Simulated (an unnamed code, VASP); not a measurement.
**SrNbS3: VASP beside the unnamed code**

Wanted: the spread between two codes on one cell, functional and k mesh. The cell is generated by rule, not measured, and may not be a known phase. The cell is taken from a series of runs on this material, whose earlier steps may have relaxed, scaled, displaced or heated it; both programs get it as it stands.

Calculated with the unnamed code; plane waves, with VASP 6.6.1 beside it; PBE.

The structure was built from a prototype and need not be the compound's stable phase.

## 1. The structure

The structure is cubic, space group Pm-3m (No. 221). Conventional cell: a = 5.128 Å, b = 5.128 Å, c = 5.128 Å, α = 90.00°, β = 90.00°, γ = 90.00°. Nearest to Sr lie 12 S at 3.63 Å. Nearest to Nb lie 6 S at 2.56 Å. Nearest to S lie 2 Nb at 2.56 Å and 4 Sr at 3.63 Å. Farther neighbours and most contacts between anions are not listed.

Structure file:

```xyz
5
Lattice="5.1282 0.0000 0.0000 0.0000 5.1282 0.0000 0.0000 0.0000 5.1282" Properties=species:S:1:pos:R:3 pbc="T T T"
Sr    0.0000    0.0000    0.0000
Nb    2.5641    2.5641    2.5641
S     2.5641    2.5641    0.0000
S     2.5641    0.0000    2.5641
S     0.0000    2.5641    2.5641
```

## 2. VASP: relaxation of cell and atoms, PBE

The relaxed volume is the usual yardstick between codes: in a stiff, nearly cubic crystal its relative difference is about their pressure difference at one cell divided by the bulk modulus.

Lines of VASP's logs that name or quote its potential files are left out.

The input, INCAR:

```
PREC     = Accurate       # precision mode
ENCUT    = 600            # plane-wave cutoff, eV
EDIFF    = 1E-7           # SCF threshold, eV
ISMEAR   = -1             # smearing method
SIGMA    = 0.02           # smearing width, eV
LREAL    = False          # projectors in reciprocal space
LASPH    = True           # aspherical terms in the spheres
NELM     = 60             # most SCF steps
ALGO     = Normal         # electronic algorithm
ISIF     = 3              # what is computed and relaxed
LWAVE    = False          # write WAVECAR
LCHARG   = False          # write CHGCAR
GGA      = PE             # functional
IBRION   = 2              # ionic algorithm
NSW      = 100            # ionic steps
EDIFFG   = -0.01          # ionic threshold
```

The input, POSCAR:

```
SrNbS3
1.0
    5.1282000000      0.0000000000      0.0000000000
    0.0000000000      5.1282000000      0.0000000000
    0.0000000000      0.0000000000      5.1282000000
Sr Nb S
1 1 3
Direct
    0.0000000000      0.0000000000      0.0000000000
    0.5000000000      0.5000000000      0.5000000000
    0.5000000000      0.5000000000      0.0000000000
    0.5000000000      0.0000000000      0.5000000000
    0.0000000000      0.5000000000      0.5000000000
```

The input, KPOINTS:

```
regular mesh
0
Gamma
  4 4 4
```

The projector-augmented-wave data sets are Sr_sv, Nb_sv and S (PBE family, release 64).

Started as:

```bash
$ mpirun -np 1 vasp_std > vasp.out
```

Numbers of over 12 decimals in the logs are rounded to 6 here.

The log of the run:

```text
[banner, memory and clock lines left out]
POSCAR found type information on POSCAR SrNbS
 POSCAR found :  3 types and       5 ions
 LDA part: xc-table for (Slater+PW92), standard interpolation
 POSCAR, INCAR and KPOINTS ok, starting setup
 FFT: planning ... GRIDC
 FFT: planning ... GRID_SOFT
 FFT: planning ... GRID
 WAVECAR not read
 entering main loop
N       E                     dE             d eps       ncg     rms          rms(c)
DAV:   1     0.342875536625E+03    0.34288E+03   -0.21518E+04   480   0.171E+03
DAV:   2     0.138639248057E+01   -0.34149E+03   -0.33746E+03   608   0.452E+02
DAV:   3    -0.315806125333E+02   -0.32967E+02   -0.32719E+02   792   0.111E+02
DAV:   4    -0.332846624884E+02   -0.17040E+01   -0.16937E+01   768   0.262E+01
DAV:   5    -0.333444717157E+02   -0.59809E-01   -0.57398E-01   728   0.311E+00    0.115E+01
DAV:   6    -0.300825576526E+02    0.32619E+01   -0.20584E+01   728   0.216E+01    0.780E+00
DAV:   7    -0.299713715288E+02    0.11119E+00   -0.17913E+00   776   0.829E+00    0.458E+00
DAV:   8    -0.299445096885E+02    0.26862E-01   -0.46707E-01   752   0.429E+00    0.835E-01
DAV:   9    -0.299314847544E+02    0.13025E-01   -0.11517E-01   712   0.205E+00    0.376E-01
DAV:  10    -0.299324155245E+02   -0.93077E-03   -0.10481E-02   816   0.749E-01    0.163E-01
DAV:  11    -0.299326644689E+02   -0.24894E-03   -0.97759E-04   704   0.199E-01    0.464E-02
DAV:  12    -0.299326058220E+02    0.58647E-04   -0.56898E-04   760   0.139E-01    0.181E-02
DAV:  13    -0.299326052278E+02    0.59421E-06   -0.30730E-05   736   0.371E-02    0.885E-03
DAV:  14    -0.299326074340E+02   -0.22061E-05   -0.25190E-05   728   0.294E-02    0.552E-03
DAV:  15    -0.299326070394E+02    0.39460E-06   -0.47584E-06   768   0.135E-02    0.154E-03
DAV:  16    -0.299326071713E+02   -0.13193E-06   -0.37885E-07   536   0.344E-03    0.976E-04
DAV:  17    -0.299326071608E+02    0.10468E-07   -0.85737E-08   432   0.205E-03
   1 F= -.29932607E+02 E0= -.29925477E+02  d E =-.299326E+02
       N       E                     dE             d eps       ncg     rms          rms(c)
DAV:   1    -0.457319501400E+02   -0.15799E+02   -0.45112E+02   640   0.201E+02    0.467E+01
DAV:   2    -0.327648701958E+02    0.12967E+02   -0.29844E+01   624   0.486E+01    0.113E+01
DAV:   3    -0.302881859447E+02    0.24767E+01   -0.96699E+00   816   0.200E+01    0.910E+00
DAV:   4    -0.303150432888E+02   -0.26857E-01   -0.17351E+00   832   0.594E+00    0.505E+00
DAV:   5    -0.303477604703E+02   -0.32717E-01   -0.16554E-01   880   0.287E+00    0.329E+00
DAV:   6    -0.304226924662E+02   -0.74932E-01   -0.32055E-01   912   0.383E+00    0.105E+00
DAV:   7    -0.304269683155E+02   -0.42758E-02   -0.27577E-02   792   0.112E+00    0.713E-01
DAV:   8    -0.304265110298E+02    0.45729E-03   -0.40590E-03   824   0.483E-01    0.221E-01
DAV:   9    -0.304264325620E+02    0.78468E-04   -0.54329E-04   816   0.123E-01    0.756E-02
DAV:  10    -0.304264328096E+02   -0.24759E-06   -0.31634E-05   776   0.396E-02    0.325E-02
DAV:  11    -0.304264316128E+02    0.11968E-05   -0.13439E-05   800   0.213E-02    0.103E-02
DAV:  12    -0.304264298249E+02    0.17880E-05   -0.17584E-06   664   0.123E-02    0.473E-03
DAV:  13    -0.304264302805E+02   -0.45562E-06   -0.13414E-07   424   0.351E-03    0.178E-03
DAV:  14    -0.304264302363E+02    0.44250E-07   -0.23675E-08   384   0.139E-03
   2 F= -.30426430E+02 E0= -.30420445E+02  d E =-.493823E+00
       N       E                     dE             d eps       ncg     rms          rms(c)
DAV:   1    -0.320821470449E+02   -0.16557E+01   -0.45553E+01   648   0.654E+01    0.910E+00
DAV:   2    -0.309709026508E+02    0.11112E+01   -0.53307E+00   688   0.207E+01    0.405E+00
DAV:   3    -0.306459341154E+02    0.32497E+00   -0.64028E-01   600   0.488E+00    0.241E+00
DAV:   4    -0.306107782824E+02    0.35156E-01   -0.33629E-01   832   0.341E+00    0.178E+00
DAV:   5    -0.306242812922E+02   -0.13503E-01   -0.18646E-02   704   0.763E-01    0.107E+00
DAV:   6    -0.306306117015E+02   -0.63304E-02   -0.40759E-02   840   0.984E-01    0.149E-01
DAV:   7    -0.306308922400E+02   -0.28054E-03   -0.19161E-03   696   0.305E-01    0.851E-02
DAV:   8    -0.306309259876E+02   -0.33748E-04   -0.37175E-04   832   0.124E-01    0.402E-02
DAV:   9    -0.306309243098E+02    0.16778E-05   -0.20210E-05   720   0.280E-02    0.191E-02
DAV:  10    -0.306309231668E+02    0.11430E-05   -0.25048E-06   712   0.154E-02    0.606E-03
DAV:  11    -0.306309219980E+02    0.11688E-05   -0.42364E-07   672   0.532E-03    0.182E-03
DAV:  12    -0.306309223814E+02   -0.38346E-06   -0.29775E-08   384   0.149E-03    0.835E-04
DAV:  13    -0.306309223079E+02    0.73507E-07   -0.72481E-09   336   0.876E-04
   3 F= -.30630922E+02 E0= -.30624781E+02  d E =-.698315E+00
[... lines that VASP prints between these steps are left out, but for these:]
 reached required accuracy - stopping structural energy minimisation
```

OUTCAR, selected parts (step 2):

```text
 ion  position               nearest neighbor table
   1  0.000  0.000  0.000-   3 3.63   4 3.63   5 3.63   4 3.63   5 3.63   3 3.63   5 3.63   5 3.63
                             3 3.63   4 3.63   4 3.63   3 3.63
   2  0.500  0.500  0.500-   3 2.56   4 2.56   5 2.56   3 2.56   4 2.56   5 2.56
   3  0.500  0.500  0.000-   2 2.56   2 2.56   1 3.63   1 3.63   1 3.63   1 3.63
   4  0.500  0.000  0.500-   2 2.56   2 2.56   1 3.63   1 3.63   1 3.63   1 3.63
   5  0.000  0.500  0.500-   2 2.56   2 2.56   1 3.63   1 3.63   1 3.63   1 3.63

----------------------------------------------------------------------------------------

  volume of cell :     134.8636

  direct lattice vectors                    reciprocal lattice vectors
     5.128200000  0.000000000  0.000000000     0.195000195  0.000000000  0.000000000
     0.000000000  5.128200000  0.000000000     0.000000000  0.195000195  0.000000000
     0.000000000  0.000000000  5.128200000     0.000000000  0.000000000  0.195000195

 Following reciprocal coordinates:
            Coordinates               Weight
  0.000000  0.000000  0.000000      1.000000
  0.250000  0.000000  0.000000      6.000000
  0.500000  0.000000  0.000000      3.000000
  0.250000  0.250000  0.000000     12.000000
  0.500000  0.250000  0.000000     12.000000
  0.500000  0.500000  0.000000      3.000000
  0.250000  0.250000  0.250000      8.000000
  0.500000  0.250000  0.250000     12.000000
  0.500000  0.500000  0.250000      6.000000
  0.500000  0.500000  0.500000      1.000000
   k-points           NKPTS =     10   k-points in BZ     NKDIM =     10   number of bands    NBANDS=     24
   number of dos      NEDOS =    301   number of ions     NIONS =      5
   total plane-waves  NPLWV =  74088
   dimension x,y,z NGX =    42 NGY =   42 NGZ =   42
[...]
14       1.3643      2.00000
     15       2.5406      2.00000
     16       2.5406      2.00000
     17       2.8532      2.00000
     18       3.0671      2.00000
     19       4.0422      2.00000
     20       4.0422      2.00000
     21       4.4273      2.00000
     22       5.9320      0.50249
     23       5.9320      0.50249
     24       6.5816      0.00000

 k-point     3 :       0.5000    0.0000    0.0000
  band No.  band energies     occupation
      1     -50.5550      2.00000
      2     -30.6905      2.00000
      3     -26.6452      2.00000
      4     -26.6318      2.00000
      5     -26.6318      2.00000
      6     -12.6789      2.00000
      7     -12.6207      2.00000
      8     -12.6207      2.00000
      9      -7.8034      2.00000
     10      -7.0047      2.00000
     11      -6.9626      2.00000
     12       0.0762      2.00000
     13       1.6090      2.00000
     14       1.6090      2.00000
     15       1.8333      2.00000
     16       1.8333      2.00000
     17       2.0434      2.00000
     18       2.7321      2.00000
     19       3.9726      2.00000
     20       3.9726      2.00000
     21       4.4902      2.00000
     22       6.6388      0.00000
     23       6.9947      0.00000
     24       6.9947      0.00000

 k-point     4 :       0.2500    0.2500    0.0000
  band No.  band energies     occupation
      1     -50.5550      2.00000
      2     -30.6905      2.00000
      3     -26.6385      2.00000
      4     -26.6385      2.00000
      5     -26.6318      2.00000
      6     -12.6500      2.00000
      7     -12.6428      2.00000
      8     -12.6206      2.00000
      9      -7.8544      2.00000
     10      -6.9936      2.00000
     11      -6.9495      2.00000
     12       0.4638      2.00000
     13       0.9521      2.00000
     14       1.3880      2.00000
     15       1.4202      2.00000
     16       2.2485      2.00000
     17       2.9013      2.00000
     18       3.1091      2.00000
     19       3.1924      2.00000
     20       3.9009      2.00000
     21       5.8543      1.88456
     22       5.9847      0.04694
     23       6.0334      0.00420
     24       7.1999      0.00000

 k-point     5 :       0.5000    0.2500    0.0000
  band No.  band energies     occupation
      1     -50.5549      2.00000
      2     -30.6901      2.00000
      3     -26.6451      2.00000
      4     -26.6384      2.00000
      5     -26.6316      2.00000
      6     -12.6698      2.00000
      7     -12.6408      2.00000
      8     -12.6186      2.00000
      9      -7.6229      2.00000
     10      -6.9576      2.00000
     11      -6.9070      2.00000
     12       0.0108      2.00000
     13       0.6007      2.00000
     14       0.9238      2.00000
     15       1.6348      2.00000
     16       1.7511      2.00000
     17       2.5424      2.00000
     18       2.9874      2.00000
     19       3.0587      2.00000
     20       3.9743      2.00000
     21       5.9150      0.88019
     22       6.8183      0.00000
     23       6.9399      0.00000
     24       7.3148      0.00000

------------------------ aborting loop because EDIFF is reached ----------------------------------------

  FORCE on cell =-STRESS in cart. coord.  units (eV):
  Direction    XX          YY          ZZ          XY          YZ          ZX
  --------------------------------------------------------------------------------------
  augment   -26.98133   -26.98133   -26.98133    -0.00000     0.00000     0.00000
  -------------------------------------------------------------------------------------
  Total       -0.0355176     -0.0355176     -0.0355176     -0.0000000     -0.0000000      0.0000000
  in kB       -0.4960745     -0.4960745     -0.4960745     -0.0000000     -0.0000000      0.0000000
  external PRESSURE =      -0.4960745 kB  Pullay stress =       0.0000000 kB

 VOLUME and BASIS-vectors are now :
 -----------------------------------------------------------------------------
  energy-cutoff  :      600.00
  volume of cell :      114.71
      direct lattice vectors                 reciprocal lattice vectors
     4.858877566  0.000000000  0.000000000     0.205808849 -0.000000000 -0.000000000
     0.000000000  4.858877566 -0.000000000    -0.000000000  0.205808849 -0.000000000
     0.000000000  0.000000000  4.858877566    -0.000000000  0.000000000  0.205808849

 POSITION                                       TOTAL-FORCE (eV/Angst)
 -----------------------------------------------------------------------------------
      0.00000      0.00000      0.00000         0.000000     -0.000000      0.000000
      2.42944      2.42944      2.42944        -0.000000     -0.000000      0.000000
      2.42944      2.42944     -0.00000         0.000000      0.000000      0.000000
      2.42944      0.00000      2.42944         0.000000     -0.000000      0.000000
      0.00000      2.42944      2.42944        -0.000000     -0.000000      0.000000
 -----------------------------------------------------------------------------------
    total drift:                                0.000000     -0.000000     -0.000000

  FREE ENERGIE OF THE ION-ELECTRON SYSTEM (eV)
  ---------------------------------------------------
  free  energy   TOTEN  =       -30.6309223079 eV

  energy  without entropy=      -30.6186402706  energy(sigma->0) =      -30.62478129

 reached required accuracy - stopping structural energy minimisation

[... 5 further parts left out ...]
```

(Continued in part 2 of 2.)

[Lines on the potential files, build, host, timing and source positions are cut from VASP's logs without a mark.]

[Logs are printed without paths, hosts, clocks, repeated set-up lines and the standing remarks that a program may print on its own settings, such as how far it seeks lower states.]

[Hosts, paths, dates, database ids (printed as entryN), source tags and the programs' standing remarks are cut or masked in the printed files.]

[VASP runs that did not converge can be left out without a line of their own.]
